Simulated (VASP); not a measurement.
These are PBEsol GGA, VASP's PBE PAW potentials (set 64) (plane waves; VASP) values and carry that method's errors.

The input files of a VASP run:

KPOINTS:
```
Automatic mesh
0
Gamma
10 10 5
0 0 0
```

**POSCAR**
```
BN
1
    2.5425746344     0.0000000000     0.0000000000
   -1.2712873172     2.2019343036     0.0000000000
    0.0000000000     0.0000000000     4.2054549576
B N
2 2
Direct
  0.6666670000   0.3333330000   0.9997887517
  0.3333330000   0.6666670000   0.4997887517
  0.6666670000   0.3333330000   0.6252112483
  0.3333330000   0.6666670000   0.1252112483
```

### INCAR
```
# general
SYSTEM   = BN
PREC     = Accurate
ENCUT    = 520
LREAL    = .FALSE.
LASPH    = .TRUE.

# electronic loop
EDIFF    = 1E-8
NELM     = 100
ALGO     = Normal

# smearing
ISMEAR   = 0
SIGMA    = 0.01

# functional
GGA      = PS

# ions
IBRION   = 8
NSW      = 1

# output
LWAVE    = .FALSE.
LCHARG   = .FALSE.

# other
LEPSILON = .TRUE.
```

POTCAR, in this order: B N (PBE.64 set). Program: vasp_std.

What VASP printed:

**OUTCAR**
```
 ion  position               nearest neighbor table
   1  0.667  0.333  1.000-   4 1.56   4 1.56   4 1.56   3 1.58
   2  0.333  0.667  0.500-   3 1.56   3 1.56   3 1.56   4 1.58
   3  0.667  0.333  0.625-   2 1.56   2 1.56   2 1.56   1 1.58
   4  0.333  0.667  0.125-   1 1.56   1 1.56   1 1.56   2 1.58
  LATTYP: Found a hexagonal cell.
 ALAT       =     2.5425746344
 C/A-ratio  =     1.6540143604
 Subroutine PRICEL returns:
 Original cell was already a primitive cell.
 Subroutine GETGRP returns: Found 12 space group operations
The static configuration has the point symmetry C_3v.
 The point group associated with its full space group is C_6v.
The dynamic configuration has the point symmetry C_3v.
 Subroutine INISYM returns: Found 12 space group operations
 Subroutine IBZKPT returns following result:
 Found     42 irreducible k-points:

 Following reciprocal coordinates:
            Coordinates               Weight
  0.000000  0.000000  0.000000      1.000000
  0.100000  0.000000  0.000000      6.000000
  0.200000  0.000000  0.000000      6.000000
  0.300000  0.000000  0.000000      6.000000
  0.400000  0.000000  0.000000      6.000000
...
```

### OUTCAR
```


 HEAD OF MICROSCOPIC STATIC DIELECTRIC TENSOR (INDEPENDENT PARTICLE, excluding Hartree and local field effects)
 ------------------------------------------------------
           4.724542     0.000000     0.000000
           0.000000     4.724542     0.000000
          -0.000000    -0.000000     4.882409
 ------------------------------------------------------

 MACROSCOPIC STATIC DIELECTRIC TENSOR (including local field effects in DFT)
 ------------------------------------------------------
           4.591756    -0.000000     0.000000
           0.000000     4.591756    -0.000000
          -0.000000     0.000000     4.753577
 ------------------------------------------------------

 PIEZOELECTRIC TENSOR (including local field effects)  for field in x, y, z        (e  Angst)
          XX          YY          ZZ          XY          YZ          ZX
  --------------------------------------------------------------------------------
  x    -0.00000     0.00000     0.00000     0.00000     0.00000    -0.90355
  y     0.00000    -0.00000    -0.00000     0.00000    -0.90355     0.00000
  z    -0.74866    -0.74866     1.54909     0.00000     0.00000     0.00000

 PIEZOELECTRIC TENSOR (including local field effects)  for field in x, y, z        (C/m^2)
          XX          YY          ZZ          XY          YZ          ZX
  --------------------------------------------------------------------------------
  x    -0.00000     0.00000     0.00000     0.00000     0.00000    -0.61486
  y     0.00000    -0.00000    -0.00000     0.00000    -0.61486     0.00000
  z    -0.50945    -0.50945     1.05413     0.00000     0.00000     0.00000

 BORN EFFECTIVE CHARGES (including local field effects) (in |e|, cummulative output)
 ---------------------------------------------------------------------------------
 ion    1
    1     1.83541     0.00000    -0.00000
    2     0.00000     1.83541     0.00000
    3     0.00000    -0.00000     1.93349
 ion    2
    1     1.83541     0.00000    -0.00000
    2     0.00000     1.83541     0.00000
    3     0.00000     0.00000     1.93349
 ion    3
    1    -1.83541     0.00000     0.00000
    2     0.00000    -1.83541     0.00000
    3     0.00000    -0.00000    -1.93349
 ion    4
    1    -1.83541     0.00000     0.00000
    2    -0.00000    -1.83541    -0.00000
    3     0.00000     0.00000    -1.93349
```
(Selected blocks of OUTCAR.)

File OUTCAR:
```
 val. band max:        7.5647100183   @ k =   0.0000   0.0000   0.0000

 cond. band min:      12.7213518061   @ k =   0.3000   0.3000   0.0000


 Fermi energy:         7.7016774914

 k-point     1 :       0.0000    0.0000    0.0000
  band No.  band energies     occupation
      1     -12.9064      2.00000
      2      -8.6850      2.00000
      3      -3.4804      2.00000
      4       5.4213      2.00000
      5       5.4213      2.00000
      6       7.2905      2.00000
      7       7.5647      2.00000
      8       7.5647      2.00000
      9      15.8893      0.00000
     10      15.8893      0.00000
     11      16.1254      0.00000
     12      17.0876      0.00000

 k-point     2 :       0.1000    0.0000    0.0000
  band No.  band energies     occupation
      1     -12.6871      2.00000
      2      -8.5167      2.00000
      3      -3.2632      2.00000
      4       4.4408      2.00000
      5       5.0192      2.00000
      6       6.7538      2.00000
      7       7.0742      2.00000
      8       7.3371      2.00000
      9      15.5447      0.00000
     10      16.3210      0.00000
     11      16.4635      0.00000
     12      17.7684      0.00000

 k-point     3 :       0.2000    0.0000    0.0000
  band No.  band energies     occupation
      1     -12.0391      2.00000
      2      -8.0467      2.00000
      3      -2.6238      2.00000
      4       2.2503      2.00000
      5       4.1551      2.00000
      6       4.8735      2.00000
      7       6.4191      2.00000
      8       6.7494      2.00000
      9      15.0156      0.00000
     10      16.8844      0.00000
     11      17.2311      0.00000
     12      18.4959      0.00000

 k-point     4 :       0.3000    0.0000    0.0000
  band No.  band energies     occupation
      1     -11.0018      2.00000
      2      -7.4300      2.00000
      3      -1.6146      2.00000
      4      -0.0723      2.00000
      5       2.7005      2.00000
      6       3.3069      2.00000
...
```

The structure comes from a computed database's BN entry (P6_3mc); how it stands against other phases isn't given here. It was relaxed first. The band edges are the extremes on the 10 × 10 × 5 mesh, which has no point at K (1/3, 1/3, 0): the conduction band minimum printed at (0.3, 0.3, 0) is only the nearest mesh point, so the gap read from these lines is too wide. The dielectric and piezoelectric tensors shown are for fixed ions.
